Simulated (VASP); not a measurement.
These are PBE GGA, VASP's PBE PAW potentials (set 64) (plane waves; VASP) values and carry that method's errors.

VASP ran on this input.

### INCAR
```
LASPH  =  .TRUE.   ! aspherical one-centre terms
PREC  =  Accurate
NELM  =  100
KGAMMA  =  .TRUE.
GGA  =  PE   ! PBE
ISMEAR  =  0
KSPACING  =  0.5
LMAXMIX  =  4
LCHARG  =  .FALSE.
LWAVE  =  .FALSE.
LREAL  =  .FALSE.   ! projection in real space or not
EDIFF  =  1E-6   ! SCF stop (eV)
SYSTEM  =  ZrS2
ISIF  =  2   ! forces and stress, cell fixed
SIGMA  =  0.05   ! width (eV)
ALGO  =  Normal   ! blocked Davidson
ENCUT  =  400   ! plane-wave cut-off (eV)
```

POSCAR:
```
ZrS2
1.0
  1.8300000000  -3.1696530000   0.0000000000
  1.8300000000   3.1696530000   0.0000000000
  0.0000000000   0.0000000000   5.8200000000
Zr S
1 2
Direct
  0.0000000000   0.0000000000   0.0000000000
  0.3333330000   0.6666670000   0.2500000000
  0.6666670000   0.3333330000   0.7500000000
```

POTCAR, in this order: Zr_sv S (PBE.64 set). Program: vasp_std.

The run wrote:

**OUTCAR**
```
 ion  position               nearest neighbor table
   1  0.000  0.000  0.000-   2 2.57   3 2.57   3 2.57   2 2.57   3 2.57   2 2.57
   2  0.333  0.667  0.250-   1 2.57   1 2.57   1 2.57
   3  0.667  0.333  0.750-   1 2.57   1 2.57   1 2.57
  LATTYP: Found a hexagonal cell.
 ALAT       =     3.6600000192
 C/A-ratio  =     1.5901639261
 Subroutine PRICEL returns:
 Original cell was already a primitive cell.
 Subroutine GETGRP returns: Found 12 space group operations
The static configuration has the point symmetry D_3d.
The dynamic configuration has the point symmetry D_3d.
 Subroutine INISYM returns: Found 12 space group operations
 Subroutine IBZKPT returns following result:
 Found      9 irreducible k-points:

 Following reciprocal coordinates:
            Coordinates               Weight
  0.000000  0.000000  0.000000      1.000000
  0.250000  0.000000  0.000000      6.000000
  0.500000  0.000000  0.000000      3.000000
  0.250000  0.250000  0.000000      6.000000
  0.000000  0.000000  0.333333      2.000000
  0.250000  0.000000  0.333333      6.000000
  0.000000  0.250000  0.333333      6.000000
  0.500000  0.000000  0.333333      6.000000
  0.250000  0.250000  0.333333     12.000000
   k-points           NKPTS =      9   k-points in BZ     NKDIM =      9   number of bands    NBANDS=     16
   number of dos      NEDOS =    301   number of ions     NIONS =      3
   total plane-waves  NPLWV =  23040
   dimension x,y,z NGX =    24 NGY =   24 NGZ =   40
   dimension x,y,z NGXF=    48 NGYF=   48 NGZF=   80
   ions per type =               1   2
   PREC   = accura    normal or accurate (medium, high low for compatibility)
   ISTART =      0    job   : 0-new  1-cont  2-samecut
   ICHARG =      2    charge: 1-file 2-atom 10-const
   ISPIN  =      1    spin polarized calculation?
   LNONCOLLINEAR =      F non collinear calculations
   LSORBIT =      F    spin-orbit coupling
   INIWAV =      1    electr: 0-lowe 1-rand  2-diag
...
```

**OSZICAR**
```
       N       E                     dE             d eps       ncg     rms          rms(c)
DAV:   1     0.153279421945E+03    0.15328E+03   -0.10794E+04   288   0.114E+03
DAV:   2    -0.155654436326E+02   -0.16884E+03   -0.16401E+03   408   0.283E+02
DAV:   3    -0.233325246641E+02   -0.77671E+01   -0.77580E+01   472   0.601E+01
DAV:   4    -0.234695114780E+02   -0.13699E+00   -0.13694E+00   424   0.770E+00
DAV:   5    -0.234753786003E+02   -0.58671E-02   -0.58671E-02   432   0.105E+00    0.166E+01
DAV:   6    -0.213781351499E+02    0.20972E+01   -0.84957E+00   312   0.165E+01    0.826E+00
DAV:   7    -0.213208665716E+02    0.57269E-01   -0.69100E-01   448   0.493E+00    0.378E+00
DAV:   8    -0.213258092667E+02   -0.49427E-02   -0.87877E-02   384   0.200E+00    0.773E-01
DAV:   9    -0.213266677847E+02   -0.85852E-03   -0.12808E-02   408   0.755E-01    0.453E-01
DAV:  10    -0.213268546078E+02   -0.18682E-03   -0.21499E-03   392   0.322E-01    0.153E-01
DAV:  11    -0.213268402007E+02    0.14407E-04   -0.20383E-04   384   0.958E-02    0.601E-02
DAV:  12    -0.213268688522E+02   -0.28651E-04   -0.68572E-05   360   0.575E-02    0.260E-02
DAV:  13    -0.213268689138E+02   -0.61586E-07   -0.20914E-06   328   0.851E-03
   1 F= -.21326869E+02 E0= -.21326869E+02  d E =-.106068E-24
```

File OUTCAR:
```
------------------------ aborting loop because EDIFF is reached ----------------------------------------
  FORCE on cell =-STRESS in cart. coord.  units (eV):
  Direction    XX          YY          ZZ          XY          YZ          ZX
  --------------------------------------------------------------------------------------
  Total        0.7749999      0.7749999      0.6666601      0.0000000      0.0000000     -0.0000000
  in kB       18.3906218     18.3906220     15.8197358      0.0000000      0.0000000     -0.0000000
  external PRESSURE =      17.5336599 kB  Pullay stress =       0.0000000 kB
  volume of cell :       67.52
      direct lattice vectors                 reciprocal lattice vectors
     1.830000000 -3.169653000  0.000000000     0.273224044 -0.157745974  0.000000000
     1.830000000  3.169653000  0.000000000     0.273224044  0.157745974  0.000000000
     0.000000000  0.000000000  5.820000000     0.000000000  0.000000000  0.171821306
 POSITION                                       TOTAL-FORCE (eV/Angst)
 -----------------------------------------------------------------------------------
      0.00000      0.00000      0.00000        -0.000000      0.000000      0.000000
      1.83000      1.05655      1.45500        -0.000000      0.000000     -0.058525
      1.83000     -1.05655      4.36500         0.000000     -0.000000      0.058525
 -----------------------------------------------------------------------------------
    total drift:                               -0.000000     -0.000000      0.000000
  FREE ENERGIE OF THE ION-ELECTRON SYSTEM (eV)
  ---------------------------------------------------
  free  energy   TOTEN  =       -21.3268689138 eV

  energy  without entropy=      -21.3268689138  energy(sigma->0) =      -21.32686891
```
(Selected blocks of OUTCAR.)

The compound is ZrS2 in the 1T layered structure. The cell was not relaxed at this level. The run is one of a series of settings (KGAMMA = .TRUE., KSPACING = 0.5, KPOINTS file removed against the base run), some of them coarse on purpose.
